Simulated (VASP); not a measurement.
# Be2SnCl (R-3m) in VASP: reference runs

Aim: a first look at Be2SnCl with PBE, on the cell as given.

Everything below comes from runs of VASP 6.6.1. Logs are shortened: lines on timing, memory, paths and dates and some standing lists are left out, and cuts for length are marked.

## Step 1: Starting point

Symmetry: R-3m, No. 166, trigonal system. The conventional cell has a = 3.618 Å, b = 3.618 Å, c = 18.528 Å, α = 90.00°, β = 90.00°, γ = 120.00°. Be (site symmetry 3m) is surrounded by 3 Sn at 2.52 Å and 3 Cl at 2.68 Å. Sn (site symmetry -3m) has 6 Be at 2.52 Å as nearest neighbours. Around Cl (site symmetry -3m) lie 6 Be at 2.68 Å.

The cell was built by a generator and needn't be a form met in nature.

## Step 2: Single point, PBE

INCAR reads:

```
ALGO = Normal
EDIFF = 1E-7
ENCUT = 520
GGA = PE
ISIF = 2
ISMEAR = -1
LASPH = T
LCHARG = T
LELF = T
LREAL = F
LVHAR = T
LWAVE = F
NBANDS = 20
NELM = 100
PREC = Accurate
SIGMA = 0.05
```

KPOINTS reads:

```
k-points
0
Gamma
  9 9 9
```

POSCAR reads:

```
Be2SnCl
1.0
    1.8092311600      1.0445601000      6.1758609800
   -1.8092311600      1.0445601000      6.1758609800
    0.0000000000     -2.0891201900      6.1758609800
Be Sn Cl
2 1 1
Direct
    0.2423799900      0.2423799900      0.2423799900
    0.7576200100      0.7576200100      0.7576200100
    0.5000000000      0.5000000000      0.5000000000
    0.0000000000      0.0000000000      0.0000000000
```

Potentials or basis: VASP PAW PBE potentials, release 64 (Be, Sn_d, Cl).

Command:

```sh
$ cat potpaw_PBE.64/Be/POTCAR potpaw_PBE.64/Sn_d/POTCAR potpaw_PBE.64/Cl/POTCAR > POTCAR
$ mpirun -np 1 vasp_std > vasp.out
```

OUTCAR:

```text
EDIFF = 1E-7
   ENCUT = 520
   GGA = PE
   ISIF = 2
   ISMEAR = -1
   LASPH = T
   LREAL = F
   NELM = 100
   PREC = Accurate

 ion  position               nearest neighbor table
   1  0.242  0.242  0.242-   3 2.52   3 2.52   3 2.52
   2  0.758  0.758  0.758-   3 2.52   3 2.52   3 2.52
   3  0.500  0.500  0.500-   1 2.52   2 2.52   1 2.52   1 2.52   2 2.52   2 2.52
   4  0.000  0.000  0.000-

  LATTYP: Found a trigonal (rhomboedric) cell.
 ALAT       =     6.5196381830
 COS(alpha) =     0.8459821261

  Lattice vectors:

 A1 = (   1.8092311600,   1.0445601000,   6.1758609800)
 A2 = (  -1.8092311600,   1.0445601000,   6.1758609800)
 A3 = (   0.0000000000,  -2.0891201900,   6.1758609800)

Analysis of symmetry for initial positions (statically):
=====================================================================
 Subroutine PRICEL returns:
 Original cell was already a primitive cell.

 Routine SETGRP: Setting up the symmetry group for a
 trigonal (rhombohedral) supercell.

 Subroutine GETGRP returns: Found 12 space group operations
 (whereof 12 operations were pure point group operations)
 out of a pool of 12 trial point group operations.

The static configuration has the point symmetry D_3d.

Analysis of symmetry for dynamics (positions and initial velocities):
=====================================================================
 Subroutine PRICEL returns:
 Original cell was already a primitive cell.

 Routine SETGRP: Setting up the symmetry group for a
 trigonal (rhombohedral) supercell.

 Subroutine GETGRP returns: Found 12 space group operations
 (whereof 12 operations were pure point group operations)
 out of a pool of 12 trial point group operations.

The dynamic configuration has the point symmetry D_3d.

 Subroutine INISYM returns: Found 12 space group operations
 (whereof 12 operations are pure point group operations),
 and found     1 'primitive' translations

----------------------------------------------------------------------------------------

                                     Primitive cell

  volume of cell :      70.0287

  direct lattice vectors                    reciprocal lattice vectors
     1.809231160  1.044560100  6.175860980     0.276360485  0.159556800  0.053973581
    -1.809231160  1.044560100  6.175860980    -0.276360485  0.159556800  0.053973581
     0.000000000 -2.089120190  6.175860980     0.000000000 -0.319113600  0.053973581

  length of vectors
     6.519638183  6.519638183  6.519638181     0.323645852  0.323645852  0.323645852

  position of ions in fractional coordinates (direct lattice)
     0.242379990  0.242379990  0.242379990
     0.757620010  0.757620010  0.757620010
     0.500000000  0.500000000  0.500000000
     0.000000000  0.000000000  0.000000000

  ion indices of the primitive-cell ions
   primitive index   ion index
                 1           1
                 2           2
                 3           3
                 4           4

----------------------------------------------------------------------------------------

 KPOINTS: k-points

Automatic generation of k-mesh.
 Grid dimensions read from file:
 generate k-points for:    9    9    9

 Generating k-lattice:

  Cartesian coordinates                     Fractional coordinates (reciprocal lattice)
     0.030706721  0.017728533  0.005997065     0.111111111  0.000000000  0.000000000
    -0.030706721  0.017728533  0.005997065     0.000000000  0.111111111  0.000000000
     0.000000000 -0.035457067  0.005997065     0.000000000  0.000000000  0.111111111

  Length of vectors
     0.035960650  0.035960650  0.035960650

  Shift w.r.t. Gamma in fractional coordinates (k-lattice)
     0.000000000  0.000000000  0.000000000

 Subroutine IBZKPT returns following result:
 ===========================================

 Found     85 irreducible k-points:

 Following reciprocal coordinates:
            Coordinates               Weight
  0.000000  0.000000  0.000000      1.000000
  0.111111  0.000000  0.000000      6.000000
  0.222222  0.000000 -0.000000      6.000000
  0.333333  0.000000 -0.000000      6.000000
  0.444444  0.000000 -0.000000      6.000000
  0.111111  0.111111  0.000000      6.000000
[... 16 lines left out ...]
 -0.333333  0.333333  0.000000      6.000000
  0.444444  0.444444 -0.000000      6.000000
 [... further k-points ...]
   k-points           NKPTS =     85   k-points in BZ     NKDIM =     85   number of bands    NBANDS=     20
   number of dos      NEDOS =    301   number of ions     NIONS =      4
   total plane-waves  NPLWV = 110592
   dimension x,y,z NGX =    48 NGY =   48 NGZ =   48
   dimension x,y,z NGXF=    96 NGYF=   96 NGZF=   96
   ions per type =               2   1   1
   NGX,Y,Z   is equivalent  to a cutoff of  12.24, 12.24, 12.24 a.u.
   NGXF,Y,Z  is equivalent  to a cutoff of  24.48, 24.48, 24.48 a.u.
 SYSTEM =  unknown system
   PREC   = accura    normal or accurate (medium, high low for compatibility)
   ISTART =      0    job   : 0-new  1-cont  2-samecut
   ICHARG =      2    charge: 1-file 2-atom 10-const
   ISPIN  =      1    spin polarized calculation?
   LNONCOLLINEAR =      F non collinear calculations
   LSORBIT =      F    spin-orbit coupling
   LASPH  =      T    aspherical Exc in radial PAW
   ENCUT  =  520.0 eV  38.22 Ry    6.18 a.u.  12.12 12.12 12.12*2*pi/ulx,y,z
   NELM   =    100;   NELMIN=  2; NELMDL= -5     # of ELM steps
   EDIFF  = 0.1E-06   stopping-criterion for ELM
   LREAL  =      F    real-space projection
   EDIFFG = 0.1E-05   stopping-criterion for IOM
   NSW    =      0    number of steps for IOM
   IBRION =     -1    ionic relax: 0-MD 1-quasi-New 2-CG
   NFREE  =      0    steps in history (QN), initial steepest desc. (CG)
   ISIF   =      2    stress and relaxation
   ISYM   =      2    0-nonsym 1-usesym 2-fastsym
   POTIM  = 0.5000    time-step for ionic-motion
   TEBEG  =    0.0;   TEEND  =   0.0 temperature during run
   PSTRESS=    0.0 pullay stress
   NELECT =      25.0000    total number of electrons
   NUPDOWN=      -1.0000    fix difference up-down
   EMIN   =  10.00;   EMAX   =-10.00  energy-range for DOS
   EFERMI =   0.00;   METHOD = LEGACY
   ISMEAR =    -1;   SIGMA  =   0.05  broadening in eV -4-tet -1-fermi 0-gaus
   EFERMI_NEDOS =   21; number of points for ismear=-14 and -15
   IALGO  =     38    algorithm
   IMIX   =      4    mixing-type and parameters
     AMIX     =   0.40;   BMIX     =  1.00
     AMIX_MAG =   1.60;   BMIX_MAG =  1.00
  volume/ion in A,a.u.               =      17.51       118.14
  Fermi-wavevector in a.u.,A,eV,Ry     =   1.161349  2.194631 18.350606  1.348731
  Thomas-Fermi vector in A             =   2.297922
   LORBIT       =      0    0 simple, 1 ext, 2 COOP (PROOUT), +10 PAW based schemes
   GGA     = PE    functional components
   LHFCALC =     F    Hartree Fock is set to
   AEXX    =    0.0000 exact exchange contribution
   IVDW    =     0    specifies the selected vdW correction
   LEPSILON=     F    determine dielectric tensor
   LRPA    =     F    only Hartree local field effects (RPA)
 non-spin polarized calculation
  energy-cutoff  :      520.00
  volume of cell :       70.03
 maximum number of plane-waves:      1901
   NGX = 25   NGY = 25   NGZ = 25

 number of electron      24.9999999 magnetization

 Free energy of the ion-electron system (eV)
  ---------------------------------------------------
  ext. energy  EPLUGINS =         0.00000000
  ---------------------------------------------------
  free energy    TOTEN  =       -11.71844914 eV

  energy without entropy =      -11.70456390  energy(sigma->0) =      -11.71150652

 E-fermi :   6.1174     XC(G=0):  -9.7880

 val. band max:        6.0970432112   @ k =  -0.1111   0.1111   0.0000
 cond. band min:       6.1187536951   @ k =   0.2222   0.1111   0.0000
 fundamental gap:      0.0217104839
 Fermi energy:         6.1174096427

 k-point     1 :       0.0000    0.0000    0.0000
  band No.  band energies     occupation
      1     -14.8144      2.00000
      2     -14.8144      2.00000
      3     -14.7162      2.00000
      4     -14.7097      2.00000
      5     -14.7097      2.00000
      6     -10.9252      2.00000
[... 12 lines left out ...]
     19      13.6447      0.00000
     20      13.6447      0.00000

 k-point     2 :       0.1111    0.0000    0.0000
  band No.  band energies     occupation
      1     -14.8169      2.00000
      2     -14.8058      2.00000
      3     -14.7148      2.00000
      4     -14.7097      2.00000
      5     -14.7096      2.00000
      6     -10.8705      2.00000
[... 12 lines left out ...]
     19      13.4800      0.00000
     20      13.7161      0.00000

 k-point     3 :       0.2222    0.0000   -0.0000
  band No.  band energies     occupation
      1     -14.8245      2.00000
      2     -14.7859      2.00000
      3     -14.7269      2.00000
      4     -14.7079      2.00000
      5     -14.6925      2.00000
      6     -10.7262      2.00000
[... 12 lines left out ...]
     19      12.8027      0.00000
     20      13.9842      0.00000

 k-point     4 :       0.3333    0.0000   -0.0000
  band No.  band energies     occupation
      1     -14.8348      2.00000
      2     -14.7683      2.00000
      3     -14.7405      2.00000
      4     -14.7005      2.00000
      5     -14.6719      2.00000
      6     -10.5511      2.00000
[... 429 lines left out ...]
 k-point    23 :      -0.3333    0.3333    0.0000
  band No.  band energies     occupation
      1     -14.7952      2.00000
      2     -14.7951      2.00000
      3     -14.7221      2.00000
      4     -14.7217      2.00000
      5     -14.6592      2.00000
      6     -10.3419      2.00000
[... 12 lines left out ...]
     19      14.8925      0.00000
     20      15.0417      0.00000

 k-point    24 :       0.4444    0.4444   -0.0000
  band No.  band energies     occupation
      1     -14.8421      2.00000
      2     -14.7609      2.00000
      3     -14.7498      2.00000
      4     -14.6913      2.00000
      5     -14.6582      2.00000
      6     -10.4247      2.00000
[... 12 lines left out ...]
     19      11.0852      0.00000
     20      14.6281      0.00000

 [... further k-points ...]

------------------------ aborting loop because EDIFF is reached ----------------------------------------

  FORCE on cell =-STRESS in cart. coord.  units (eV):
  Direction    XX          YY          ZZ          XY          YZ          ZX
  --------------------------------------------------------------------------------------
  -------------------------------------------------------------------------------------
  Total       -0.4733318     -0.4733318      2.1315844      0.0000000      0.0000000      0.0000000
  in kB      -10.8292902    -10.8292902     48.7682165      0.0000000      0.0000000      0.0000000
  external PRESSURE =       9.0365454 kB  Pullay stress =       0.0000000 kB

 VOLUME and BASIS-vectors are now :
 -----------------------------------------------------------------------------
  energy-cutoff  :      520.00
  volume of cell :       70.03
      direct lattice vectors                 reciprocal lattice vectors
     1.809231160  1.044560100  6.175860980     0.276360485  0.159556800  0.053973581
    -1.809231160  1.044560100  6.175860980    -0.276360485  0.159556800  0.053973581
     0.000000000 -2.089120190  6.175860980     0.000000000 -0.319113600  0.053973581

 POSITION                                       TOTAL-FORCE (eV/Angst)
 -----------------------------------------------------------------------------------
      0.00000      0.00000      4.49072        -0.000000      0.000000      0.268660
      0.00000      0.00000     14.03687        -0.000000     -0.000000     -0.268660
      0.00000      0.00000      9.26379         0.000000      0.000000      0.000000
      0.00000      0.00000      0.00000        -0.000000      0.000000      0.000000
 -----------------------------------------------------------------------------------
    total drift:                                0.000000      0.000000     -0.000000

  FREE ENERGIE OF THE ION-ELECTRON SYSTEM (eV)
  ---------------------------------------------------
  free  energy   TOTEN  =       -11.7184491353 eV

  energy  without entropy=      -11.7045638954  energy(sigma->0) =      -11.71150652
```

Run time: 3.9 min. Hardware: 1 thread of Intel Xeon Platinum 8488C (Sapphire Rapids), shared host; peak memory 0.39 GiB.

Results:

```
Free energy            : -11.7184 eV
Pressure               : 0.9 GPa
Largest force          : 0.269 eV/Å
Band gap on the k mesh : none (metal or under the smearing width)
```

Forces in eV/Å, atoms in the order of the input:
```
Be   0.000  0.000  0.269
Be   0.000  0.000 -0.269
Sn   0.000  0.000  0.000
Cl   0.000  0.000  0.000
```

Levels at points of the mesh, in eV from the Fermi level:
```
           k point  band 9  band 10  band 11  band 12  band 13  band 14  band 15  band 16  band 17  band 18
(0.00, 0.00, 0.00)   -3.92    -3.92    -1.44     0.39     2.80     2.80     3.30     3.30     5.30     7.10
```

Caveat: an odd number of electrons without spin polarisation forces a metal; a magnetic or distorted state may lie lower.
